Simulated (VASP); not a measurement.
# NdS (Pm-3m) in VASP: single point with LDA+U

Aim: the single point of NdS with LDA+U.

All numbers are computed with VASP 6.6.1; they aren't measurements. Logs are shortened: lines on timing, memory, paths and dates and some standing lists are left out, and cuts for length are marked.

## 1. The cell of the first run

It takes space group Pm-3m (No. 221, cubic). Conventional cell: a = 3.395 Å, b = 3.395 Å, c = 3.395 Å, α = 90.00°, β = 90.00°, γ = 90.00°. Within 3.9 Å of Nd (site symmetry m-3m) lie 8 S at 2.94 Å and 6 Nd at 3.40 Å. S (site symmetry m-3m) has 8 Nd at 2.94 Å and 6 S at 3.40 Å within 3.9 Å.

## 2. Single point, LDA+U

File INCAR:

```
SYSTEM = NdS
PREC = Accurate ; ENCUT = 600
EDIFF = 1E-6 ; ISMEAR = 0
SIGMA = 0.05 ; LREAL = .False.
LASPH = .True. ; NELM = 200
ALGO = Normal ; ISIF = 2
LWAVE = .False. ; LCHARG = .True.
LMAXMIX = 6 ; LDAU = .True.
LDAUTYPE = 2 ; LDAUL = 3 -1
LDAUU = 3 0 ; LDAUJ = 0 0
LDAUPRINT = 1 ; GGA = CA
LELF = .True. ; LVHAR = .True.
NBANDS = 17 ; GGA_COMPAT = .False.
```

File KPOINTS:

```
Automatic mesh
0
Gamma
  6 6 6
  0 0 0
```

File POSCAR:

```
NdS
1.0
    3.3950121400      0.0000000000      0.0000000000
    0.0000000000      3.3950121400      0.0000000000
    0.0000000000      0.0000000000      3.3950121400
Nd S
1 1
Direct
    0.0000000000      0.0000000000      0.0000000000
    0.5000000000      0.5000000000      0.5000000000
```

Potentials or basis: VASP PAW PBE potentials, release 64 (Nd, S).

Launch:

```
cat potpaw_PBE.64/Nd/POTCAR potpaw_PBE.64/S/POTCAR > POTCAR
mpirun -np 1 vasp_std > vasp.out
```

OUTCAR:

```text
SYSTEM = NdS
   PREC = Accurate
   ENCUT = 600
   EDIFF = 1E-6
   ISMEAR = 0
   LREAL = .False.
   LASPH = .True.
   NELM = 200
   ISIF = 2
   GGA = CA

 ion  position               nearest neighbor table
   1  0.000  0.000  0.000-   2 2.94   2 2.94   2 2.94   2 2.94   2 2.94   2 2.94   2 2.94   2 2.94

   2  0.500  0.500  0.500-   1 2.94   1 2.94   1 2.94   1 2.94   1 2.94   1 2.94   1 2.94   1 2.94

  LATTYP: Found a simple cubic cell.
 ALAT       =     3.3950121400

  Lattice vectors:

 A1 = (   3.3950121400,   0.0000000000,   0.0000000000)
 A2 = (   0.0000000000,   3.3950121400,   0.0000000000)
 A3 = (   0.0000000000,   0.0000000000,   3.3950121400)

Analysis of symmetry for initial positions (statically):
=====================================================================
 Subroutine PRICEL returns:
 Original cell was already a primitive cell.

 Routine SETGRP: Setting up the symmetry group for a
 simple cubic supercell.

 Subroutine GETGRP returns: Found 48 space group operations
 (whereof 48 operations were pure point group operations)
 out of a pool of 48 trial point group operations.

The static configuration has the point symmetry O_h .

Analysis of symmetry for dynamics (positions and initial velocities):
=====================================================================
 Subroutine PRICEL returns:
 Original cell was already a primitive cell.

 Routine SETGRP: Setting up the symmetry group for a
 simple cubic supercell.

 Subroutine GETGRP returns: Found 48 space group operations
 (whereof 48 operations were pure point group operations)
 out of a pool of 48 trial point group operations.

The dynamic configuration has the point symmetry O_h .

 Subroutine INISYM returns: Found 48 space group operations
 (whereof 48 operations are pure point group operations),
 and found     1 'primitive' translations

----------------------------------------------------------------------------------------

                                     Primitive cell

  volume of cell :      39.1313

  direct lattice vectors                    reciprocal lattice vectors
     3.395012140  0.000000000  0.000000000     0.294549757  0.000000000  0.000000000
     0.000000000  3.395012140  0.000000000     0.000000000  0.294549757  0.000000000
     0.000000000  0.000000000  3.395012140     0.000000000  0.000000000  0.294549757

  length of vectors
     3.395012140  3.395012140  3.395012140     0.294549757  0.294549757  0.294549757

  position of ions in fractional coordinates (direct lattice)
     0.000000000  0.000000000  0.000000000
     0.500000000  0.500000000  0.500000000

  ion indices of the primitive-cell ions
   primitive index   ion index
                 1           1
                 2           2

----------------------------------------------------------------------------------------

 KPOINTS: Automatic mesh

Automatic generation of k-mesh.
 Grid dimensions read from file:
[... 78 lines left out ...]
   IMIX   =      4    mixing-type and parameters
     AMIX     =   0.40;   BMIX     =  1.00
     AMIX_MAG =   1.60;   BMIX_MAG =  1.00
  volume/ion in A,a.u.               =      19.57       132.04
  Fermi-wavevector in a.u.,A,eV,Ry     =   1.308911  2.473483 23.310159  1.713248
  Thomas-Fermi vector in A             =   2.439546
   LORBIT       =      0    0 simple, 1 ext, 2 COOP (PROOUT), +10 PAW based schemes
 LDA+U is selected, type is set to LDAUTYPE =  2
   angular momentum for each species LDAUL =     3   -1
   U (eV)           for each species LDAUU =   3.0  0.0
   J (eV)           for each species LDAUJ =   0.0  0.0
   GGA     = CA    functional components
   LHFCALC =     F    Hartree Fock is set to
   AEXX    =    0.0000 exact exchange contribution
   IVDW    =     0    specifies the selected vdW correction
   LEPSILON=     F    determine dielectric tensor
   LRPA    =     F    only Hartree local field effects (RPA)
 non-spin polarized calculation
 Gauss-broadening in eV      SIGMA  =   0.05
  energy-cutoff  :      600.00
  volume of cell :       39.13
 maximum number of plane-waves:      1328
 NGX is ok and might be reduce to    28
   NGX = 13   NGY = 13   NGZ = 13

atom =   1  type =  1  l = 3

 onsite density matrix

spin component  1

  0.3239  0.0000  0.2454 -0.0000 -0.0000  0.0000 -0.0000
  0.0000  0.0302 -0.0000  0.0000 -0.0000  0.0000  0.0000
  0.2454 -0.0000  0.1972 -0.0000 -0.0000 -0.0000 -0.0000
 -0.0000  0.0000 -0.0000  0.5140 -0.0000  0.0000  0.0000
 -0.0000 -0.0000 -0.0000 -0.0000  0.1972  0.0000 -0.2454
  0.0000  0.0000 -0.0000  0.0000  0.0000  0.0071 -0.0000
 -0.0000  0.0000 -0.0000  0.0000 -0.2454 -0.0000  0.3239

spin component  2

  0.3239  0.0000  0.2454 -0.0000 -0.0000  0.0000 -0.0000
  0.0000  0.0302 -0.0000  0.0000 -0.0000  0.0000  0.0000
  0.2454 -0.0000  0.1972 -0.0000 -0.0000 -0.0000 -0.0000
 -0.0000  0.0000 -0.0000  0.5140 -0.0000  0.0000  0.0000
 -0.0000 -0.0000 -0.0000 -0.0000  0.1972  0.0000 -0.2454
  0.0000  0.0000 -0.0000  0.0000  0.0000  0.0071 -0.0000
 -0.0000  0.0000 -0.0000  0.0000 -0.2454 -0.0000  0.3239

 occupancies and eigenvectors

  o =  0.0071  v =  0.0000 -0.0000 -0.0000 -0.0000  0.7668 -0.2435  0.5939  0.0000  0.0000  0.0000  0.0000  0.0000  0.0000  0.0000      0.0000  0.0000  0.0000  0.0000  0.0000  0.0000  0.0000  0.0000  0.0000  0.0000  0.0000  0.0000  0.0000  0.0000
  o =  0.0071  v =  0.0000  0.0000  0.0000  0.0000  0.0000  0.0000  0.0000  0.0000 -0.0000 -0.0000 -0.0000  0.7668 -0.2435  0.5939      0.0000  0.0000  0.0000  0.0000  0.0000  0.0000  0.0000  0.0000  0.0000  0.0000  0.0000  0.0000  0.0000  0.0000
  o =  0.0071  v =  0.0000  0.0000  0.0000  0.0000  0.0000  0.0000  0.0000 -0.6124  0.0000  0.7906 -0.0000 -0.0000  0.0000 -0.0000      0.0000  0.0000  0.0000  0.0000  0.0000  0.0000  0.0000  0.0000  0.0000  0.0000  0.0000  0.0000  0.0000  0.0000
  o =  0.0071  v = -0.6124  0.0000  0.7906 -0.0000 -0.0000  0.0000 -0.0000  0.0000  0.0000  0.0000  0.0000  0.0000  0.0000  0.0000      0.0000  0.0000  0.0000  0.0000  0.0000  0.0000  0.0000  0.0000  0.0000  0.0000  0.0000  0.0000  0.0000  0.0000
  o =  0.0071  v =  0.0000 -0.0000 -0.0000 -0.0000  0.1925  0.9699  0.1491  0.0000  0.0000  0.0000  0.0000  0.0000  0.0000  0.0000      0.0000  0.0000  0.0000  0.0000  0.0000  0.0000  0.0000  0.0000  0.0000  0.0000  0.0000  0.0000  0.0000  0.0000
  o =  0.0071  v =  0.0000  0.0000  0.0000  0.0000  0.0000  0.0000  0.0000  0.0000 -0.0000 -0.0000 -0.0000  0.1925  0.9699  0.1491      0.0000  0.0000  0.0000  0.0000  0.0000  0.0000  0.0000  0.0000  0.0000  0.0000  0.0000  0.0000  0.0000  0.0000
  o =  0.0302  v =  0.0000  1.0000 -0.0000  0.0000  0.0000  0.0000  0.0000  0.0000  0.0000  0.0000  0.0000  0.0000  0.0000  0.0000      0.0000  0.0000  0.0000  0.0000  0.0000  0.0000  0.0000  0.0000  0.0000  0.0000  0.0000  0.0000  0.0000  0.0000
  o =  0.0302  v =  0.0000  0.0000  0.0000  0.0000  0.0000  0.0000  0.0000  0.0000  1.0000 -0.0000  0.0000  0.0000  0.0000  0.0000      0.0000  0.0000  0.0000  0.0000  0.0000  0.0000  0.0000  0.0000  0.0000  0.0000  0.0000  0.0000  0.0000  0.0000
  o =  0.5140  v =  0.0000  0.0000  0.0000  0.0000  0.0000  0.0000  0.0000  0.0000  0.0000  0.0000  0.9992 -0.0250 -0.0000  0.0322      0.0000  0.0000  0.0000  0.0000  0.0000  0.0000  0.0000  0.0000  0.0000  0.0000  0.0000  0.0000  0.0000  0.0000
  o =  0.5140  v =  0.0000  0.0000  0.0000  0.9992 -0.0250 -0.0000  0.0322  0.0000  0.0000  0.0000  0.0000  0.0000  0.0000  0.0000      0.0000  0.0000  0.0000  0.0000  0.0000  0.0000  0.0000  0.0000  0.0000  0.0000  0.0000  0.0000  0.0000  0.0000
  o =  0.5140  v =  0.0000 -0.0000 -0.0000  0.0408  0.6119 -0.0000 -0.7899  0.0000  0.0000  0.0000  0.0000  0.0000  0.0000  0.0000      0.0000  0.0000  0.0000  0.0000  0.0000  0.0000  0.0000  0.0000  0.0000  0.0000  0.0000  0.0000  0.0000  0.0000
  o =  0.5140  v =  0.0000  0.0000  0.0000  0.0000  0.0000  0.0000  0.0000  0.0000 -0.0000 -0.0000  0.0408  0.6119 -0.0000 -0.7899      0.0000  0.0000  0.0000  0.0000  0.0000  0.0000  0.0000  0.0000  0.0000  0.0000  0.0000  0.0000  0.0000  0.0000
  o =  0.5140  v = -0.7906  0.0000 -0.6124  0.0000  0.0000 -0.0000  0.0000  0.0000  0.0000  0.0000  0.0000  0.0000  0.0000  0.0000      0.0000  0.0000  0.0000  0.0000  0.0000  0.0000  0.0000  0.0000  0.0000  0.0000  0.0000  0.0000  0.0000  0.0000
  o =  0.5140  v =  0.0000  0.0000  0.0000  0.0000  0.0000  0.0000  0.0000 -0.7906  0.0000 -0.6124  0.0000  0.0000 -0.0000  0.0000      0.0000  0.0000  0.0000  0.0000  0.0000  0.0000  0.0000  0.0000  0.0000  0.0000  0.0000  0.0000  0.0000  0.0000

 number of electron      19.9999996 magnetization

 Free energy of the ion-electron system (eV)
  ---------------------------------------------------
  ext. energy  EPLUGINS =         0.00000000
  ---------------------------------------------------
  free energy    TOTEN  =       -11.13669847 eV

  energy without entropy =      -11.10962625  energy(sigma->0) =      -11.12316236

 E-fermi :   7.9831     XC(G=0): -11.7175

 val. band max:        7.9828544746   @ k =   0.3333   0.3333   0.1667
 cond. band min:       7.9872401901   @ k =   0.5000   0.3333   0.3333
 fundamental gap:      0.0043857155
 Fermi energy:         7.9830999121

 k-point     1 :       0.0000    0.0000    0.0000
  band No.  band energies     occupation
      1     -29.1209      2.00000
      2     -10.0078      2.00000
      3     -10.0078      2.00000
      4     -10.0078      2.00000
      5      -6.3403      2.00000
      6       5.6316      2.00000
[... 377 lines left out ...]
      4     -10.8374      2.00000
      5      -4.5599      2.00000
      6       1.6669      2.00000
[... 9 lines left out ...]
     16      14.4487      0.00000
     17      14.4508      0.00000

------------------------ aborting loop because EDIFF is reached ----------------------------------------

  FORCE on cell =-STRESS in cart. coord.  units (eV):
  Direction    XX          YY          ZZ          XY          YZ          ZX
  --------------------------------------------------------------------------------------
  -------------------------------------------------------------------------------------
  Total       -0.5438078     -0.5438078     -0.5438078      0.0000000      0.0000000      0.0000000
  in kB      -22.2654761    -22.2654761    -22.2654761      0.0000000      0.0000000      0.0000000
  external PRESSURE =     -22.2654761 kB  Pullay stress =       0.0000000 kB

 VOLUME and BASIS-vectors are now :
 -----------------------------------------------------------------------------
  energy-cutoff  :      600.00
  volume of cell :       39.13
      direct lattice vectors                 reciprocal lattice vectors
     3.395012140  0.000000000  0.000000000     0.294549757  0.000000000  0.000000000
     0.000000000  3.395012140  0.000000000     0.000000000  0.294549757  0.000000000
     0.000000000  0.000000000  3.395012140     0.000000000  0.000000000  0.294549757

 POSITION                                       TOTAL-FORCE (eV/Angst)
 -----------------------------------------------------------------------------------
      0.00000      0.00000      0.00000         0.000000      0.000000      0.000000
      1.69751      1.69751      1.69751         0.000000      0.000000      0.000000
 -----------------------------------------------------------------------------------
    total drift:                               -0.000000      0.000000      0.000000

  FREE ENERGIE OF THE ION-ELECTRON SYSTEM (eV)
  ---------------------------------------------------
  free  energy   TOTEN  =       -11.1366984681 eV

  energy  without entropy=      -11.1096262520  energy(sigma->0) =      -11.12316236
```

Wall time 11 s (1 thread of Intel Xeon 8481C, shared host); peak memory 0.16 GiB.

What came out:

```
Free energy            : -11.1367 eV
Pressure               : -2.2 GPa
Band gap on the k mesh : zero (bands 10 and 11 overlap by 0.05 eV)
```

Eigenvalues of the final occupation matrices:
| site | spin | trace | eigenvalues |
| --- | --- | --- | --- |
| site 1 f | 1 | 1.59 | 0.01 0.01 0.01 0.03 0.51 0.51 0.51 |
| site 1 f | 2 | 1.59 | 0.01 0.01 0.01 0.03 0.51 0.51 0.51 |

Caveat: the PAW data sets were made with another functional, which shifts forces and pressure a little; spin-orbit coupling is left out, which moves the levels of the heavy elements; the run has no spin polarisation; U without spin polarisation on a metal has little footing. Spin polarisation is off, so any magnetic state and its effect on volume and gap are missing.
